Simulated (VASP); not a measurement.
# LaZn (Pm-3m) in VASP: a series of runs, part 2 of 2

VASP 6.6.1. Earlier steps stand in the parts before.

### 5 Single point, PBEsol

This run uses another cell than the first one, of 26.63 Å³/atom.

Input file INCAR:

```
PREC = Accurate
ENCUT = 520
EDIFF = 1E-6
ISMEAR = 0
SIGMA = 0.05
LREAL = False
LASPH = True
NELM = 80
ALGO = Fast
ISIF = 2
LWAVE = False
LCHARG = False
GGA = PS
NBANDS = 18
```

Input file KPOINTS:

```
Automatic mesh
0
Gamma
  8 8 8
```

Input file POSCAR:

```
LaZn
1.0
    3.7624591579      0.0000000000      0.0000000000
    0.0000000000      3.7624591579      0.0000000000
    0.0000000000      0.0000000000      3.7624591579
La Zn
1 1
Direct
    0.0000000000      0.0000000000      0.0000000000
    0.5000000000      0.5000000000      0.5000000000
```

Potentials or basis: VASP PAW PBE potentials, release 64 (La, Zn).

On the command line:

```sh
$ cat potpaw_PBE.64/La/POTCAR potpaw_PBE.64/Zn/POTCAR > POTCAR
$ mpirun -np 1 vasp_std > vasp.out
```

OUTCAR:

```text
PREC = Accurate
   ENCUT = 520
   EDIFF = 1E-6
   ISMEAR = 0
   LREAL = False
   LASPH = True
   NELM = 80
   ISIF = 2
   GGA = PS

 ion  position               nearest neighbor table
   1  0.000  0.000  0.000-   2 3.26   2 3.26   2 3.26   2 3.26   2 3.26   2 3.26   2 3.26   2 3.26

   2  0.500  0.500  0.500-   1 3.26   1 3.26   1 3.26   1 3.26   1 3.26   1 3.26   1 3.26   1 3.26

  LATTYP: Found a simple cubic cell.
 ALAT       =     3.7624591579

  Lattice vectors:

 A1 = (   3.7624591579,   0.0000000000,   0.0000000000)
 A2 = (   0.0000000000,   3.7624591579,   0.0000000000)
 A3 = (   0.0000000000,   0.0000000000,   3.7624591579)

Analysis of symmetry for initial positions (statically):
=====================================================================
 Subroutine PRICEL returns:
 Original cell was already a primitive cell.

 Routine SETGRP: Setting up the symmetry group for a
 simple cubic supercell.

 Subroutine GETGRP returns: Found 48 space group operations
 (whereof 48 operations were pure point group operations)
 out of a pool of 48 trial point group operations.

The static configuration has the point symmetry O_h .
[... 160 lines left out ...]

  energy without entropy =       -7.44678772  energy(sigma->0) =       -7.44960069

 E-fermi :   6.0146     XC(G=0): -10.2151

 val. band max:        6.0046388400   @ k =   0.2500   0.1250   0.0000
 cond. band min:       6.0255631250   @ k =   0.3750   0.0000   0.0000
 fundamental gap:      0.0209242850
 Fermi energy:         6.0146097660

 k-point     1 :       0.0000    0.0000    0.0000
  band No.  band energies     occupation
      1     -26.7846      2.00000
      2     -10.1323      2.00000
      3     -10.1323      2.00000
      4     -10.1323      2.00000
      5      -0.9707      2.00000
      6      -0.9707      2.00000
[... 481 lines left out ...]
      5      -0.9304      2.00000
      6      -0.8944      2.00000
[... 10 lines left out ...]
     17       8.1986      0.00000
     18       8.2760      0.00000

 [... further k-points ...]

------------------------ aborting loop because EDIFF is reached ----------------------------------------

  FORCE on cell =-STRESS in cart. coord.  units (eV):
  Direction    XX          YY          ZZ          XY          YZ          ZX
  --------------------------------------------------------------------------------------
  -------------------------------------------------------------------------------------
  Total       -0.8048185     -0.8048185     -0.8048185      0.0000000      0.0000000      0.0000000
  in kB      -24.2099085    -24.2099085    -24.2099085      0.0000000      0.0000000      0.0000000
  external PRESSURE =     -24.2099085 kB  Pullay stress =       0.0000000 kB

 VOLUME and BASIS-vectors are now :
 -----------------------------------------------------------------------------
  energy-cutoff  :      520.00
  volume of cell :       53.26
      direct lattice vectors                 reciprocal lattice vectors
     3.762459158  0.000000000  0.000000000     0.265783616  0.000000000  0.000000000
     0.000000000  3.762459158  0.000000000     0.000000000  0.265783616  0.000000000
     0.000000000  0.000000000  3.762459158     0.000000000  0.000000000  0.265783616

 POSITION                                       TOTAL-FORCE (eV/Angst)
 -----------------------------------------------------------------------------------
      0.00000      0.00000      0.00000         0.000000      0.000000      0.000000
      1.88123      1.88123      1.88123         0.000000      0.000000      0.000000
 -----------------------------------------------------------------------------------
    total drift:                                0.000000      0.000000      0.000000

  FREE ENERGIE OF THE ION-ELECTRON SYSTEM (eV)
  ---------------------------------------------------
  free  energy   TOTEN  =        -7.4524136633 eV

  energy  without entropy=       -7.4467877245  energy(sigma->0) =       -7.44960069
```

OSZICAR:

```text
N       E                     dE             d eps       ncg     rms          rms(c)
DAV:   1     0.164849657837E+03    0.16485E+03   -0.89399E+03  1292   0.186E+03
DAV:   2     0.122743809779E+02   -0.15258E+03   -0.14698E+03  1628   0.274E+02
DAV:   3    -0.659045619311E+01   -0.18865E+02   -0.18260E+02  1726   0.114E+02
[... 20 lines left out ...]
RMM:  24    -0.745240888981E+01   -0.23777E-05   -0.20021E-05  1636   0.267E-02    0.535E-03
RMM:  25    -0.745241069188E+01   -0.18021E-05   -0.18157E-05  1509   0.246E-02    0.599E-03
RMM:  26    -0.745241181392E+01   -0.11220E-05   -0.11287E-05  1459   0.204E-02    0.596E-03
RMM:  27    -0.745241287698E+01   -0.10631E-05   -0.11106E-05  1432   0.196E-02    0.624E-03
RMM:  28    -0.745241366335E+01   -0.78637E-06   -0.72463E-06  1406   0.171E-02
   1 F= -.74524137E+01 E0= -.74496007E+01  d E =-.562594E-02
```

stdout:

```text
POSCAR found type information on POSCAR LaZn
 POSCAR found :  2 types and       2 ions
 scaLAPACK will be used
 -----------------------------------------------------------------------------
|                                                                             |
|                                                                             |
|     You enforced a specific xc type in the INCAR file but a different       |
|     I HOPE YOU KNOW WHAT YOU ARE DOING!                                     |
|                                                                             |
 -----------------------------------------------------------------------------

 LDA part: xc-table for (Slater+PW92), standard interpolation
 POSCAR, INCAR and KPOINTS ok, starting setup
 FFT: planning ... GRIDC
 FFT: planning ... GRID_SOFT
 FFT: planning ... GRID
 WAVECAR not read
 entering main loop
WARNING in EDDRMM: call to ZHEGV failed, returncode =   6  3     11
```

Run time: 32 s. Hardware: 1 thread of Intel Xeon 6975P-C (Granite Rapids), shared host; peak memory 0.19 GiB.

Results:

| Quantity | Value |
| --- | --- |
| Free energy | -7.4524 eV |
| Pressure | -2.4 GPa |
| Band gap on the k mesh | zero (an odd number of electrons rules out a gap without spin polarisation) |

Levels at points of the mesh, in eV from the Fermi level:
| k point | band 9 | band 10 | band 11 | band 12 | band 13 | band 14 | band 15 | band 16 |
| --- | --- | --- | --- | --- | --- | --- | --- | --- |
| (0.00, 0.00, 0.00) | -6.85 | -6.02 | -0.40 | -0.40 | 1.78 | 1.78 | 1.78 | 1.94 |
| (0.50, 0.00, 0.00) | -6.81 | -3.30 | -2.55 | 0.10 | 1.16 | 1.16 | 1.65 | 1.85 |
| (0.50, 0.50, 0.00) | -6.74 | -4.18 | 0.32 | 0.50 | 0.50 | 1.76 | 1.91 | 1.91 |
| (0.50, 0.50, 0.50) | -6.74 | -2.06 | -2.06 | -2.06 | -1.59 | 1.96 | 1.96 | 1.96 |

Caveat: the PAW data sets were made with another functional, which shifts forces and pressure a little; spin-orbit coupling is left out, which moves the levels of the heavy elements.

### 6 Overview

| cell | gap on the mesh (eV) | pressure (GPa) |
| --- | --- | --- |
| a = 3.718 Å, 2 atoms | none | -1.1 |
| a = 3.740 Å, 2 atoms | none | -1.7 |
| a = 3.742 Å, 2 atoms | none | -2.0 |
| a = 3.762 Å, 2 atoms | none | -2.4 |

Alike in all rows: task single point; level PBEsol; potentials or basis VASP PAW PBE potentials, release 64 (La, Zn); no spin polarisation; k mesh 8 × 8 × 8; cutoff (eV) 520; smearing gaussian 0.05 eV.

Caveats: the PAW data sets were made with another functional, which shifts forces and pressure a little; spin-orbit coupling is left out, which moves the levels of the heavy elements.

Total energies depend on the potentials used, so only differences within one code and one set of settings carry meaning.

The gap in the log of VASP goes by the Fermi energy; the results here count the filled bands.